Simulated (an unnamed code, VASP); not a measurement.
**PbS in two plane-wave programs**

One calculation is typed for both programs; each brings its own data sets. How far apart do they land? The cell is taken from a series of runs on this material, whose earlier steps may have relaxed, scaled, displaced or heated it; both programs get it as it stands.

Main program and level: unnamed code; plane waves, with VASP 6.6.1 beside it; HSE06.

### 1. The starting structure

The structure is tetragonal, space group I4/mmm (No. 139). The conventional cell has a = 4.132 Å, b = 4.132 Å, c = 5.913 Å, α = 90.00°, β = 90.00°, γ = 90.00°. Nearest to Pb lie 6 S at 2.92 to 2.96 Å. Nearest to S lie 6 Pb at 2.92 to 2.96 Å. Farther neighbours and most contacts between anions are not listed.

### 2. The unnamed code: single point, HSE06

The unnamed code runs on its PAW soft_1 files.

A single point takes one fixed geometry, so differences don't come from the geometry; what else differs is listed under the comparison.

The input, input.yaml:

```yaml
crystal:
  lattice:
    - [4.13219169, 0.0, 0.0]
    - [0.0, 4.13219169, 0.0]
    - [0.0, 0.0, 5.9127401989]
  atoms:
    - { symbol: Pb, position: [0.0, 0.0, 0.0] }
    - { symbol: Pb, position: [0.5, 0.5, 0.5] }
    - { symbol: S, position: [1.0, 0.0, 0.5] }
    - { symbol: S, position: [0.5, 0.5, 1.0] }
kpoints:
  mp_grid: { grid: [5, 5, 3] }
scf:
  occupations: { method: fermi_dirac, width: 0.02 }
hamiltonian:
  xc: hse06
  pseudopotentials: { kind: paw, paw: { folder: soft_1 } }
basis:
  ecutwfc: 600
output:
  forces: true
  stress: true
```

Started as:

```console
$ dft run input.yaml --threads 8 --pin off --max-ram 18432MiB --backend cpu --events-out ev --progress --plain --runs-dir out
```

Numbers of over 12 decimals in the logs are rounded to 6 here.

Log:

```text
Warning: output.stress: scf.convergence.dr2_threshold = 1e-7 eV (the SCF's general default) is looser than the 4e-10 eV advised for a printed stress (1e-10 eV for each atom of the cell: 4). What an SCF threshold leaves in a stress goes as its square root, and in the free energy as the threshold itself, and one threshold admits the most on a small cell: [figures from the program's tests cut] Set scf.convergence.dr2_threshold to 4e-10 eV or tighter. The threshold is an SCF's pass mark: one that does not reach it within its budget of iterations ends unconverged, or closes short of it on a stop that the run arms, and scf.convergence.dr2_threshold's page says what that costs each kind of run
Warning: output.stress: scf.exx.energy_threshold = 1e-6 eV is looser than the 4e-8 eV advised for a stress under a hybrid functional (1e-8 eV for each atom of the cell: 4). Every SCF of the exchange loop can meet its threshold on dr2 while the loop round them stops early: no threshold on dr2 bounds what that leaves in the stress. Set scf.exx.energy_threshold to 4e-8 eV or tighter. The threshold is the loop's pass mark: a loop that does not reach it within its budget of cycles ends unconverged, and scf.exx.energy_threshold's page has the law
Engine: dft, aarch64-unknown-linux-gnu
Pseudopotentials: kind: paw
Pseudopotential: Pb, paw, valence charge 14, recommended cutoff 420 eV (normal), soft_1/Pb.paw
Pseudopotential: S, paw, valence charge 6, recommended cutoff 420 eV (normal), soft_1/S.paw
Functional definition: HSE06
  parameter a = 0.25
  parameter omega = 0.11/bohr
  exchange = pbe_x - a*pbe_x_sr(omega) + a*exact_x_sr(omega)
  correlation = pbe_c
Crystal: 4 atoms, lattice volume = 100.960 Å³
Basis set: ecut = 600 eV, 3363 PW (Γ), exchange–correlation on 72×72×96 points (8 copies of the dense FFT grid, shifted against one another)
Bands: 24, of which v1, the nominal top of the filled ones, is band 20 counted from 1 (19 counted from 0)
Symmetry: 32 space group operations
Space group: I4/mmm (ITA 139), of the structure as read, at distance tolerance 4.7e-5 Å
k-points: 12 of 75
Non-local potential: Pb, projectors of the file, l = 0: 2, l = 1: 2, l = 2: 2, l = 3: 1
Non-local potential: S, projectors of the file, l = 0: 2, l = 1: 2, l = 2: 1
PAW form: soft (Blöchl's): semilocal exchange-correlation on the pseudo side does not see the compensation charge
PAW frozen core: Pb, regenerated for the run's functional, and the local potential with it (the file was generated under x = pbe(κ = 0.804, μ = 0.219515), c = pbe(β = 0.066725))
PAW frozen core: S, regenerated for the run's functional, and the local potential with it (the file was generated under x = pbe(κ = 0.804, μ = 0.219515), c = pbe(β = 0.066725))
PAW one-centre angular grid: Pb, 590 points (default); XC on 64 Gauss nodes
PAW one-centre angular grid: S, 110 points (default); XC on 64 Gauss nodes
Initial density: superposition of atomic densities (chi_scale 0.1, normalization cell, long waves kept (reshape's long-wave potential 0.00 eV rms))
Initial wavefunctions: pseudopotential atomic-orbital guess
Functional: x = pbe(κ = 0.804, μ = 0.219515), c = pbe(β = 0.066725), warm-up for x = pbe(κ = 0.804, μ = 0.219515) + 0.25 (exact − pbe) at short range (hse, ω = 0.207870 Å⁻¹), c = pbe(β = 0.066725); HSE06 as pw.x's `hse` composes it (authors' and Libxc's form: `xc: wpbeh`)
SCF iter   1: F=—  HF=-25624.404472 eV  |F-HF|=—  |Δ(HF+E_count)|=         —  Δρ=3.02e-2  dr2=2.00e0  ethr=1.00e-1  ⟨swp⟩=4.8  Hψ=810  notcnv=0
preconditioner: auto → none  [insulator: Δε(μ)=1.778 eV  Ē_g=14.202 eV  σ=0.020 eV  W_gap=1.00  n_scr=20 (ndim 8)  ℏωp=23.4 eV  f_vac=0.000  D(μ)=0.00/eV (n_scr^D=0)]
iter 2 solved again at ethr=4.34e-4 eV; its pass at ethr=4.99e-3 eV (dr2=1.74e-1 eV) is discarded
SCF iter   2: F=—  HF=-25623.974593 eV  |F-HF|=—  |Δ(HF+E_count)|=   4.30e-1  Δρ=1.08e-2  dr2=1.69e-1  ethr=4.34e-4  ⟨swp⟩=4.0  Hψ=1350  notcnv=0  defer=7
SCF iter   3: F=—  HF=-25623.953786 eV  |F-HF|=—  |Δ(HF+E_count)|=   2.08e-2  Δρ=2.92e-3  dr2=6.07e-3  ethr=4.22e-4  ⟨swp⟩=5.1  Hψ=697  notcnv=0  defer=3
SCF iter   4: F=-25623.955608 eV  HF=-25623.955633 eV  |F-HF|=2.50e-5  |Δ(HF+E_count)|=   1.85e-3  Δρ=2.49e-4  dr2=5.95e-5  ethr=1.52e-5  ⟨swp⟩=6.1  Hψ=824  notcnv=1  defer=10
SCF 1 stopped early in 4 iterations: F = -25623.955608 eV  dr2 = 5.95e-5
  greatest PAW one-centre occupation: 0.981 electrons in one spin orbital (limit 2), on the Pb atom at site 1 (counted from 0), in its partial waves of l = 2
Initial density: handed on by an earlier stage of this run
Initial wavefunctions: those handed on with the density
Functional: x = pbe(κ = 0.804, μ = 0.219515) + 0.25 (exact − pbe) at short range (hse, ω = 0.207870 Å⁻¹), c = pbe(β = 0.066725); HSE06 as pw.x's `hse` composes it (authors' and Libxc's form: `xc: wpbeh`)
Exchange kernel: α = 0.2500, screened, ω = 0.2079 Å⁻¹, Wigner–Seitz truncation, v(0) = 1044.4494 eV·Å³, q-mesh 5×5×3, nearest image of the exchange supercell L = 17.74 Å, pair-density grid 24×24×32, without the augmentation charges, whose exchange is taken in its separable form by FFT convolution over the k-point mesh (sized by the pseudopotential files, 36×36×48 at the most), smooth part of the exact exchange by density-matrix convolution
Frozen-core exchange: fock
SCF iter   1: F=—  HF=-25631.950003 eV  |F-HF|=—  |Δ(HF+E_count)|=         —  Δρ=5.73e-3  dr2=2.53e-2  ethr=1.49e-6  ⟨swp⟩=10.8  Hψ=1529  notcnv=0
preconditioner: auto → none  [insulator: Δε(μ)=1.900 eV  Ē_g=16.089 eV  σ=0.020 eV  W_gap=1.00  n_scr=20 (ndim 8)  ℏωp=23.4 eV  f_vac=0.000  D(μ)=0.00/eV (n_scr^D=0)]
SCF iter   2: F=—  HF=-25631.940189 eV  |F-HF|=—  |Δ(HF+E_count)|=   9.81e-3  Δρ=1.46e-3  dr2=2.62e-3  ethr=1.49e-6  ⟨swp⟩=4.2  Hψ=1040  notcnv=0
SCF iter   3: F=—  HF=-25631.950103 eV  |F-HF|=—  |Δ(HF+E_count)|=   9.91e-3  Δρ=8.95e-4  dr2=7.97e-4  ethr=1.49e-6  ⟨swp⟩=5.5  Hψ=1006  notcnv=0
SCF iter   4: F=—  HF=-25631.949841 eV  |F-HF|=—  |Δ(HF+E_count)|=   2.61e-4  Δρ=1.40e-4  dr2=3.51e-5  ethr=1.49e-6  ⟨swp⟩=4.0  Hψ=612  notcnv=0
SCF iter   5: F=-25631.950020 eV  HF=-25631.950021 eV  |F-HF|=1.46e-6  |Δ(HF+E_count)|=   1.80e-4  Δρ=6.80e-5  dr2=3.93e-6  ethr=3.80e-8  ⟨swp⟩=5.3  Hψ=938  notcnv=0  defer=1
SCF 2 stopped early in 5 iterations: F = -25631.950020 eV  dr2 = 3.93e-6
  greatest PAW one-centre occupation: 0.982 electrons in one spin orbital (limit 2), on the Pb atom at site 1 (counted from 0), in its partial waves of l = 2
hybrid outer 1: dexx = +1.142e-2 eV, tail = 4.23e-5 eV
Exchange kernel: α = 0.2500, screened, ω = 0.2079 Å⁻¹, Wigner–Seitz truncation, v(0) = 1044.4494 eV·Å³, q-mesh 5×5×3, nearest image of the exchange supercell L = 17.74 Å, pair-density grid 24×24×32, without the augmentation charges, whose exchange is taken in its separable form by FFT convolution over the k-point mesh (sized by the pseudopotential files, 36×36×48 at the most), smooth part of the exact exchange by density-matrix convolution
Frozen-core exchange: fock
SCF iter   1: F=—  HF=-25631.949664 eV  |F-HF|=—  |Δ(HF+E_count)|=         —  Δρ=3.79e-5  dr2=1.12e-6  ethr=5.29e-7  ⟨swp⟩=6.0  Hψ=674  notcnv=0
preconditioner: auto → none  [insulator: Δε(μ)=1.903 eV  Ē_g=16.054 eV  σ=0.020 eV  W_gap=1.00  n_scr=20 (ndim 8)  ℏωp=23.4 eV  f_vac=0.000  D(μ)=0.00/eV (n_scr^D=0)]
SCF iter   2: F=—  HF=-25631.949665 eV  |F-HF|=—  |Δ(HF+E_count)|=   1.89e-6  Δρ=1.30e-5  dr2=1.10e-7  ethr=2.63e-9  ⟨swp⟩=5.4  Hψ=909  notcnv=0  defer=2
SCF iter   3: F=—  HF=-25631.949665 eV  |F-HF|=—  |Δ(HF+E_count)|=   7.76e-9  Δρ=6.03e-6  dr2=1.69e-8  ethr=1.94e-10  ⟨swp⟩=3.8  Hψ=594  notcnv=0  defer=5
SCF iter   4: F=-25631.949666 eV  HF=-25631.949666 eV  |F-HF|=1.83e-9  |Δ(HF+E_count)|=   9.83e-8  Δρ=1.40e-6  dr2=2.17e-9  ethr=2.29e-11  ⟨swp⟩=5.6  Hψ=995  notcnv=0  defer=4
SCF 3 converged in 4 iterations: F = -25631.949666 eV  dr2 = 2.17e-9
  Residual-converged pass: ⟨swp⟩=2.8  Hψ=543  notcnv=0  max |occ|·‖R‖ = 2.4e-6 eV (tolerance 2.4e-6 eV)  dr2=2.17e-9  dr2_onsite=5.88e-10  max |Δocc| = 0.0e0
hybrid outer 2: dexx = +4.887e-7 eV, tail = 1.57e-8 eV, Δε = 2.26e-3 eV (about 6.81e-5 eV left of the loop's levels)
hybrid SCF converged: 2 outer / 9 inner (+4 warm-up), last move |dexx| = 4.89e-7 eV, tail = 1.57e-8 eV
Stability not checked: this state was not tested for a lower state beside it, because the functional holds exact exchange (a hybrid, or Hartree-Fock), whose exchange loop this test does not read (fock_operator; see scf.lower_state_search)
Free energy (F): -25631.949665 eV
Frozen-core exchange: fock
Harris-Foulkes:  -25631.949665 eV  (|F-HF|=1.83e-9)
Internal energy: -25631.949665 eV  (E = F + TS)
E sigma→0 (E₀):  -25631.949665 eV
Fermi energy:    9.302082 eV
--- Per-component energies (eV) ---
  E_band       = -149.097288
  E_kinetic    = 794.653322
  E_local      = -2328.024542  (includes V_loc(G=0)·N_el)
  E_nonlocal   = 679.523028
  E_hartree    = 881.216128
  E_xc         = -473.506062
  E_vxc        = -355.745657  (∫ρ·V_xc dr)
  E_exx        = -85.271484  (= α·E_x^exact, valence–valence)
  E_paw        = -22040.976936  (= ΣΔE_a)
  E_vpaw       = -531.390086  (= ΣTr[D̂ρ^β])
  E_aug_tail   = -0.000016  (compensation charges beyond the density's cutoff)
  E_ewald      = -3060.037924
  E_core_change = 0.474821  (= ΣΔE_core)
  E_smearing   = -0.000000  (= −TS)
  E_closure    = -0.000000  (closes the sum)
  Σ components = -25631.949665   (vs F -25631.949665, Δ=3.64e-12)
--- Forces (eV/Å), atoms counted from 1 ---
  atom   1  Pb     0.00000000    -0.00000000    -0.00000000
  atom   2  Pb     0.00000000    -0.00000000    -0.00000000
  atom   3  S      0.00000000    -0.00000000    -0.00000000
  atom   4  S      0.00000000    -0.00000000    -0.00000000
  max |Σ_I F_I| component: 7.78e-29 eV/Å
--- Stress (GPa, compression-positive) ---
        4.067702      -0.000000      -0.000000
       -0.000000       4.067702      -0.000000
       -0.000000      -0.000000       0.993529
  P = ⅓ Tr σ = 3.0430 GPa (30.430 kbar)
--- Band table (eV; the first three rows and the last of 12) ---
  k-point 0: bands = [... 16 lower, 4.6534, 6.0419, 6.0419, 6.1465, 13.0661]
  k-point 1: bands = [... 16 lower, 4.9856, 5.6736, 5.6736, 7.3906, 11.6387]
  k-point 2: bands = [... 16 lower, 5.5824, 5.8382, 6.3000, 6.9977, 12.8071]
  k-point 11: bands = [... 16 lower, 4.1248, 4.8163, 6.4693, 6.7482, 12.1502]
  guard bands above this table: 3 of the run's 24 bands. The solve was not asked for them (output.publish_guard_bands: true or output.eigenvalues: true publishes all)
```

Together with a second run for the bands (not shown), it took 11 min on 8 threads of Arm Neoverse N1, shared host.

The run ends at a pressure of 3.04 GPa.

(Part 1 of 2 ends here.)

[Lines on the potential files, build, host, timing and source positions are cut from VASP's logs without a mark.]

[Logs are printed without paths, hosts, clocks, repeated set-up lines and the standing remarks that a program may print on its own settings, such as how far it seeks lower states.]

[Hosts, paths, dates, database ids (printed as entryN), source tags and the programs' standing remarks are cut or masked in the printed files.]

[VASP runs that did not converge can be left out without a line of their own.]
